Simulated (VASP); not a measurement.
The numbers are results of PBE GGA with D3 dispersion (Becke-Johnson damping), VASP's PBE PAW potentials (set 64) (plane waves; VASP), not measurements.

A VASP calculation is set up with these files.

File KPOINTS:
```
k-points along high-symmetry lines
10
Line-mode
Reciprocal
  0.000000   0.000000   0.000000 ! GAMMA
 -0.000000   0.500000   0.000000 ! M

 -0.000000   0.500000   0.000000 ! M
 -0.333333   0.666667   0.000000 ! K

 -0.333333   0.666667   0.000000 ! K
  0.000000   0.000000   0.000000 ! GAMMA

  0.000000   0.000000   0.000000 ! GAMMA
  0.000000   0.000000   0.500000 ! A

  0.000000   0.000000   0.500000 ! A
 -0.000000   0.500000   0.500000 ! L

 -0.000000   0.500000   0.500000 ! L
 -0.333333   0.666667   0.500000 ! H

 -0.333333   0.666667   0.500000 ! H
  0.000000   0.000000   0.500000 ! A

 -0.000000   0.500000   0.500000 ! L
 -0.000000   0.500000   0.000000 ! M

 -0.333333   0.666667   0.500000 ! H
 -0.333333   0.666667   0.000000 ! K
```

POSCAR:
```
Ti
1.0
  1.4414469952  -2.4966594869   0.0000000000
  1.4414469952   2.4966594869   0.0000000000
  0.0000000000   0.0000000000   4.5751589847
Ti
2
Direct
  0.3333330000   0.6666670000   0.2500000000
  0.6666670000   0.3333330000   0.7500000000
```

### INCAR
```
ALGO=Normal
EDIFF=1E-7
ENCUT=520
GGA=PE
ICHARG=11
ISMEAR=0
IVDW=12
LASPH=T
LCHARG=F
LMAXMIX=4
LORBIT=11
LREAL=F
LWAVE=F
NELM=100
PREC=Accurate
SIGMA=0.05
SYSTEM=Ti
```

POTCAR, in this order: Ti_sv (PBE.64 set). Program: vasp_std. Read from the step before: CHGCAR.

What VASP printed:

File OSZICAR:
```
       N       E                     dE             d eps       ncg     rms          rms(c)
DAV:   1     0.251625359817E+03    0.25163E+03   -0.13979E+04  2880   0.193E+03
DAV:   2     0.148498342318E+02   -0.23678E+03   -0.23524E+03  2944   0.497E+02
DAV:   3    -0.142981496190E+02   -0.29148E+02   -0.28727E+02  5680   0.138E+02
DAV:   4    -0.156449170636E+02   -0.13468E+01   -0.13467E+01  3024   0.313E+01
DAV:   5    -0.157263178876E+02   -0.81401E-01   -0.81401E-01  4600   0.514E+00
DAV:   6    -0.157269345993E+02   -0.61671E-03   -0.61671E-03  3072   0.567E-01
DAV:   7    -0.157269571256E+02   -0.22526E-04   -0.22525E-04  4816   0.977E-02
DAV:   8    -0.157269574677E+02   -0.34211E-06   -0.34311E-06  3048   0.961E-03
DAV:   9    -0.157269574867E+02   -0.18989E-07   -0.18667E-07  3000   0.188E-03
   1 F= -.16999175E+02 E0= -.16996948E+02  d E =-.445508E-02
```

File OUTCAR:
```
 val. band max:        8.9865449943   @ k =   0.0000   0.0000   0.5000

 cond. band min:       9.0082108725   @ k =  -0.1852   0.3704   0.5000



 k-point     1 :       0.0000    0.0000    0.0000
  band No.  band energies     occupation
      1     -47.8611      2.00000
      2     -47.6928      2.00000
      3     -24.5136      2.00000
      4     -23.7533      2.00000
      5     -23.7533      2.00000
      6     -23.6767      2.00000
      7     -23.6365      2.00000
      8     -23.6365      2.00000
      9       2.5787      2.00000
     10       6.0879      2.00000
     11       9.7195      0.00000
     12       9.7195      0.00000
     13       9.8175      0.00000
     14       9.8255      0.00000
     15      10.2549      0.00000
     16      10.2549      0.00000

 k-point     2 :       0.0000    0.0556    0.0000
  band No.  band energies     occupation
      1     -47.8573      2.00000
      2     -47.6912      2.00000
      3     -24.5055      2.00000
      4     -23.7701      2.00000
      5     -23.7589      2.00000
      6     -23.6801      2.00000
      7     -23.6541      2.00000
      8     -23.6386      2.00000
      9       2.6705      2.00000
     10       6.1614      2.00000
     11       9.5132      0.00000
     12       9.6225      0.00000
     13       9.7854      0.00000
     14       9.9925      0.00000
     15      10.2067      0.00000
     16      10.3137      0.00000

 k-point     3 :       0.0000    0.1111    0.0000
  band No.  band energies     occupation
      1     -47.8462      2.00000
      2     -47.6869      2.00000
      3     -24.4818      2.00000
      4     -23.8187      2.00000
      5     -23.7748      2.00000
      6     -23.7042      2.00000
      7     -23.6901      2.00000
      8     -23.6451      2.00000
      9       2.9407      2.00000
     10       6.3687      2.00000
     11       9.1731      0.00000
     12       9.2096      0.00000
     13       9.9798      0.00000
     14      10.0457      0.00000
...
```

The density is held fixed in this step, so its total energy and stress have no physical meaning. Ti is a metal: the printed "val. band max" and "cond. band min" are only the levels nearest the Fermi level among the k-points sampled on the path, not the edges of a gap.

The compound is Ti in the hcp structure. It was relaxed first, which changed the volume by -7 %.
